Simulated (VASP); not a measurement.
Level of theory: PBE GGA, VASP's PBE PAW potentials (set 64) (plane waves; VASP 6.6.1).

The input files of a VASP run:

**INCAR**
```
! general
SYSTEM     = AlZn35O36
PREC       = Normal
ENCUT      = 400   ! plane-wave cut-off (eV)
LREAL      = Auto
LASPH      = T
ISYM       = 0

! electronic loop
EDIFF      = 1E-6
NELM       = 100
NELMIN     = 4
ALGO       = Fast
LMAXMIX    = 4   ! l cut-off of mixed one-centre charges

! smearing
ISMEAR     = 0
SIGMA      = 0.05

! functional
GGA        = PE   ! PBE

! spin
ISPIN      = 2   ! spin-polarised
MAGMOM     = 72*0.0139
NUPDOWN    = 1

! output
LWAVE      = T
LCHARG     = F
LORBIT     = 11   ! lm-projected

! other
LHYPERFINE = T
```

### KPOINTS
```
Automatic mesh
0
Gamma
1 1 1
0 0 0
```

File POSCAR:
```
AlZn35O36
1
    4.9323206973    -8.5430314063     0.0000000000
    4.9323206973     8.5430314063     0.0000000000
    0.0000000000     0.0000000000    10.5847754337
Zn O Al
35 36 1
Direct
  0.2219767488   0.1106507478   0.2498476355
  0.1114280695   0.2227500928   0.0009895069
  0.2220656198   0.1107934291   0.7512624165
  0.1109960904   0.2207971499   0.5011007727
  0.2229346935   0.4448342701   0.2503936541
  0.1113774184   0.5553515476   0.0009896801
  0.2212641954   0.4440295001   0.7498791282
  0.1108708885   0.5568213608   0.5010926796
  0.2219517922   0.7779386023   0.2498781890
  0.1110900709   0.8888880642   0.0001748642
  0.2221088047   0.7779669387   0.7513042607
  0.1109256325   0.8887094042   0.5005046737
  0.5560935234   0.1113569424   0.2497972821
  0.4446594605   0.2227446531   0.0010572346
  0.5554432608   0.1110410027   0.7512255791
  0.4429244072   0.2206538081   0.5010848526
  0.5549336867   0.4448164922   0.2504123005
  0.4444827790   0.5555766474   0.0011097598
  0.5558766672   0.4439826115   0.7498511255
  0.5550426576   0.7767942608   0.2504694725
  0.4446933331   0.8885904862   0.0010958593
  0.5558997822   0.7785477850   0.7498382545
  0.4429905856   0.8888222348   0.5011165415
  0.8885913341   0.1112984043   0.2498066092
  0.7777689869   0.2222346578   0.0002200242
  0.8889415988   0.1109983236   0.7511815636
  0.7777425534   0.2221760408   0.5018645232
  0.8885250687   0.4439159094   0.2497750004
  0.7772145815   0.5553150487   0.0010620980
  0.8889095511   0.4446047470   0.7511361733
  0.7787586943   0.5567018079   0.5010918441
  0.8893060781   0.7779098231   0.2498923041
  0.7772156971   0.8885553779   0.0010731197
  0.8891646649   0.7778891573   0.7513639638
  0.7789776183   0.8887127305   0.5011711473
  0.2224261457   0.1116479239   0.4395693376
  0.1117949937   0.2238536216   0.1917823049
  0.2225659002   0.1117449485   0.9405526943
  0.1117521032   0.2229663611   0.6894202558
  0.2430752843   0.4548682670   0.4462487490
  0.1116881082   0.5545928928   0.1917669932
  0.2237488026   0.4452421864   0.9378868582
  0.1116720389   0.5555230102   0.6893979435
  0.2224586604   0.7773418270   0.4395894526
  0.1110708038   0.8888606787   0.1901020719
  0.2225897012   0.7774946969   0.9405983516
  0.1110526223   0.8888522397   0.6898514361
  0.5553426100   0.1109417296   0.4402729420
  0.4453727359   0.2238494529   0.1918351920
  0.5549358887   0.1107586472   0.9405993660
  0.4445425884   0.2229140042   0.6894047175
  0.5447849716   0.4547895342   0.4462635385
  0.4442519415   0.5554577121   0.1905545271
  0.5548028536   0.4451750239   0.9378696961
  0.4443178685   0.5555433496   0.6715004680
  0.5449581981   0.7566438417   0.4462733804
  0.4453372202   0.8881490896   0.1919072771
  0.5547757544   0.7762523666   0.9378739610
  0.4445264222   0.8882864235   0.6894280615
  0.8888360056   0.1108659880   0.4403014820
  0.7777847075   0.2222191251   0.1901989588
  0.8891641301   0.1107688118   0.9405751221
  0.7777750363   0.2222118125   0.6906588087
  0.8887382988   0.4445013201   0.4402680499
  0.7759393802   0.5545285413   0.1918547122
  0.8891701286   0.4450482438   0.9405274600
  0.7769614079   0.5554735346   0.6894093739
  0.8880615289   0.7772568705   0.4395888638
  0.7760576113   0.8880696753   0.1918772997
  0.8882178457   0.7774196711   0.9406240054
  0.7770134625   0.8881959149   0.6894764799
  0.4442616440   0.5555246021   0.5006277136
```

POTCAR, in this order: Zn O Al (PBE.64 set). Program: vasp_gam. Read from the step before: WAVECAR.

Output

### OUTCAR
```
 ion  position               nearest neighbor table
   1  0.222  0.111  0.250-  45 2.00  49 2.00  37 2.00  36 2.01
   2  0.111  0.223  0.001-  38 2.00  62 2.00  42 2.01  37 2.02
   3  0.222  0.111  0.751-  38 2.00  47 2.00  51 2.01  39 2.01
   4  0.111  0.221  0.501-  39 1.99  36 1.99  60 2.00  40 2.09
   5  0.223  0.445  0.250-  37 1.99  41 1.99  53 1.99  40 2.08
   6  0.111  0.555  0.001-  46 2.00  66 2.00  42 2.01  41 2.02
   7  0.221  0.444  0.750-  42 1.99  39 1.99  43 1.99  55 2.08
   8  0.111  0.557  0.501-  43 1.99  44 1.99  64 2.00  40 2.09
   9  0.222  0.778  0.250-  45 2.00  57 2.00  41 2.00  44 2.01
  10  0.111  0.889  0.000-  70 2.01  38 2.01  46 2.01  45 2.01
  11  0.222  0.778  0.751-  46 2.00  47 2.00  59 2.01  43 2.01
  12  0.111  0.889  0.501-  47 2.00  68 2.01  44 2.01  36 2.01
  13  0.556  0.111  0.250-  61 2.00  57 2.00  49 2.00  48 2.02
  14  0.445  0.223  0.001-  38 2.00  50 2.00  54 2.01  49 2.02
  15  0.555  0.111  0.751-  50 2.00  63 2.00  59 2.01  51 2.01
  16  0.443  0.221  0.501-  36 1.99  51 1.99  48 2.00  52 2.09
  17  0.555  0.445  0.250-  49 1.99  65 1.99  53 1.99  52 2.08
  18  0.444  0.556  0.001-  58 2.00  54 2.00  42 2.00  53 2.01
  19  0.556  0.444  0.750-  54 1.99  51 1.99  67 1.99  55 2.08
  20  0.555  0.777  0.250-  69 1.99  57 1.99  53 1.99  56 2.08
  21  0.445  0.889  0.001-  46 2.00  50 2.00  58 2.01  57 2.02
  22  0.556  0.779  0.750-  58 1.99  71 1.99  59 1.99  55 2.08
  23  0.443  0.889  0.501-  59 1.99  44 1.99  48 2.00  56 2.09
  24  0.889  0.111  0.250-  61 2.00  69 2.00  37 2.00  60 2.02
...
```

File OSZICAR:
```
       N       E                     dE             d eps       ncg     rms          rms(c)
DAV:   1    -0.326702350946E+03   -0.32670E+03   -0.10870E-05  1960   0.501E-02    0.490E-03
RMM:   2    -0.326702350636E+03    0.31033E-06   -0.56876E-06  1635   0.692E-03    0.304E-03
RMM:   3    -0.326702350402E+03    0.23446E-06   -0.10177E-06  1091   0.258E-03    0.109E-03
RMM:   4    -0.326702350334E+03    0.67870E-07   -0.31892E-07  1037   0.116E-03
   1 F= -.32670235E+03 E0= -.32670235E+03  d E =-.201030E-12  mag=     1.0000
```

### OUTCAR
```
------------------------ aborting loop because EDIFF is reached ----------------------------------------
  FORCE on cell =-STRESS in cart. coord.  units (eV):
  Direction    XX          YY          ZZ          XY          YZ          ZX
  --------------------------------------------------------------------------------------
  Total      -22.4972680    -22.0375260    -24.9719857      0.0100675     -0.0076021     -0.0059212
  in kB      -40.4078190    -39.5820667    -44.8527118      0.0180824     -0.0136543     -0.0106352
  external PRESSURE =     -41.6141992 kB  Pullay stress =       0.0000000 kB
  volume of cell :      892.02
      direct lattice vectors                 reciprocal lattice vectors
     4.932320697 -8.543031406  0.000000000     0.101372159 -0.058527234  0.000000000
     4.932320697  8.543031406  0.000000000     0.101372159  0.058527234  0.000000000
     0.000000000  0.000000000 10.584775434     0.000000000  0.000000000  0.094475316
 POSITION                                       TOTAL-FORCE (eV/Angst)
 -----------------------------------------------------------------------------------
      1.64063     -0.95106      2.64458        -0.004831     -0.002212     -0.008319
      1.64827      0.95103      0.01047         0.002161      0.002256     -0.002065
      1.64177     -0.95060      7.95194        -0.009301     -0.006299      0.008377
      1.63651      0.93803      5.30404        -0.004206     -0.008696     -0.001597
      3.29365      1.89570      2.65036        -0.003531      0.001985      0.002187
      3.28852      3.79288      0.01048         0.001166     -0.002242     -0.002274
      3.28144      1.90309      7.93730        -0.004797      0.002987      0.004780
      3.29327      3.80977      5.30395         0.003010      0.006585     -0.001172
      4.93178      4.74981      2.64490        -0.000444      0.005414     -0.009633
      4.93221      6.64475      0.00185         0.000710     -0.000704     -0.005406
      4.93269      4.74871      7.95239        -0.001329      0.013373      0.009495
      4.93052      6.64463      5.29773         0.001426      0.001932      0.012403
      3.29208     -3.79940      2.64405         0.005038     -0.003400     -0.003366
      3.29185     -1.89583      0.01119         0.001985      0.000172     -0.004813
      3.28731     -3.79654      7.95155         0.006314     -0.002050      0.000828
      3.27298     -1.89886      5.30387        -0.002806      0.001643     -0.000214
      4.93109     -0.94073      2.65056         0.002902     -0.004754      0.001306
      4.93261      0.94908      0.01175        -0.002574      0.001327     -0.007006
      4.93163     -0.95591      7.93701         0.001259     -0.008007      0.003114
      6.56905      1.89443      2.65116         0.004236      0.001618     -0.003471
      6.57618      3.79223      0.01160        -0.002904     -0.000321     -0.003394
      6.58192      1.90209      7.93687         0.008464      0.004380      0.006667
      6.56893      3.80875      5.30421        -0.001035      0.006432     -0.004763
      4.93178     -6.64044      2.64415        -0.001119      0.005150     -0.004186
      4.93234     -4.74595      0.00233         0.000736     -0.001178      0.003035
      4.93202     -6.64599      7.95109         0.002578      0.008745      0.006577
      4.93192     -4.74622      5.31212        -0.004391     -0.000147      0.011500
      6.57203     -3.79831      2.64381        -0.006281     -0.003461     -0.002630
      6.57246     -1.89569      0.01124        -0.000934     -0.000289     -0.004837
      6.57732     -3.79571      7.95061        -0.009945     -0.005121      0.009036
      6.58692     -1.89704      5.30394         0.007293     -0.002377     -0.000675
      8.22324     -0.95166      2.64505         0.003666     -0.001505     -0.008899
      8.21612      0.95118      0.01136        -0.000552      0.002072     -0.004318
      8.22244     -0.95063      7.95302         0.011053     -0.007929      0.003784
      8.22558      0.93747      5.30478         0.007166     -0.005786     -0.003594
      1.64776     -0.94638      4.65274         0.003285      0.001631     -0.007257
      1.65553      0.95732      2.02997        -0.003759     -0.000120      0.002493
      1.64893     -0.94675      9.95554        -0.005774     -0.002965      0.007193
      1.65094      0.95011      7.29736        -0.007611      0.000556     -0.001069
      3.44248      1.80935      4.72344         0.008243     -0.004236      0.008107
      3.28631      3.78375      2.02981        -0.000973      0.003504      0.004442
      3.29968      1.89222      9.92732        -0.011775      0.006205     -0.003068
      3.29082      3.79183      7.29712        -0.002928      0.004697     -0.001713
      4.93134      4.74038      4.65296         0.000869     -0.004766     -0.007956
      4.93198      6.64468      2.01219        -0.001257      0.000438     -0.015544
      4.93274      4.74057      9.95602        -0.001733      0.007810      0.005294
      4.93185      6.64477      7.30192         0.001116      0.000761      0.001785
      3.28633     -3.79653      4.66019        -0.003039     -0.000226     -0.003636
      3.30082     -1.89248      2.03053        -0.001913     -0.002842      0.000340
      3.28342     -3.79462      9.95603         0.008384     -0.002611      0.003198
      3.29211     -1.89338      7.29719        -0.004785     -0.003886     -0.002139
      4.93022     -0.76883      4.72360         0.001486      0.022019      0.010196
      4.93089      0.95003      2.01698         0.004621      0.000864      0.015517
      4.93221     -0.93655      9.92714        -0.001628     -0.013505     -0.002201
      4.93164      0.95020      7.10768        -0.000686     -0.000560      0.004239
      6.41992      1.80844      4.72370        -0.004797     -0.001144      0.007013
      6.57718      3.78296      2.03130         0.001317      0.001530     -0.001792
      6.56506      1.89208      9.92719         0.010285      0.005911     -0.002027
      6.57386      3.79106      7.29744         0.001132      0.005363     -0.004042
      4.93085     -6.64622      4.66049         0.001598     -0.003096     -0.004335
      4.93234     -4.74621      2.01321        -0.001954     -0.000614     -0.017412
      4.93199     -6.64986      9.95578         0.001102      0.007950      0.003848
      4.93226     -4.74619      7.31047         0.000768      0.000389      0.012792
      6.57597     -3.79513      4.66014         0.006062     -0.001398     -0.004554
      6.56229     -1.89152      2.03074         0.001507     -0.003629     -0.001595
      6.58079     -3.79415      9.95527        -0.007251     -0.004078      0.004214
      6.57200     -1.89218      7.29724         0.000933     -0.006772     -0.001636
      8.21388     -0.94661      4.65295        -0.004385      0.002303     -0.007044
      8.20801      0.95692      2.03098         0.001105      0.002230     -0.001037
      8.21546     -0.94655      9.95629         0.005635     -0.004056      0.006974
      8.21335      0.94984      7.29795         0.004834      0.001415     -0.002776
      4.93127      0.95052      5.29903        -0.008214     -0.014666     -0.001269
 -----------------------------------------------------------------------------------
    total drift:                                0.005578     -0.000466      0.062847
  FREE ENERGIE OF THE ION-ELECTRON SYSTEM (eV)
  ---------------------------------------------------
  free  energy   TOTEN  =      -326.7023503337 eV

  energy  without entropy=     -326.7023503337  energy(sigma->0) =     -326.70235033

 total charge

# of ion       s       p       d       tot
------------------------------------------
    1        0.446   0.454   9.891  10.792
    2        0.445   0.447   9.888  10.780
    3        0.446   0.450   9.890  10.786
    4        0.443   0.438   9.884  10.765
    5        0.446   0.447   9.888  10.781
    6        0.445   0.447   9.888  10.780
    7        0.444   0.444   9.887  10.775
    8        0.443   0.438   9.885  10.766
    9        0.447   0.454   9.891  10.792
   10        0.446   0.451   9.890  10.787
   11        0.446   0.450   9.890  10.786
   12        0.445   0.449   9.888  10.782
...
```
(Selected blocks of OUTCAR.)

At this cut-off the stress carries a Pulay error, which pulls relaxed volumes low.  The supercell is sampled at Γ alone, which is coarse: total energies, pressure and levels can be off, energies of defects by several tenths of an eV.

The cell is a supercell with a defect, built from ZnO (wurtzite): Al_Zn.
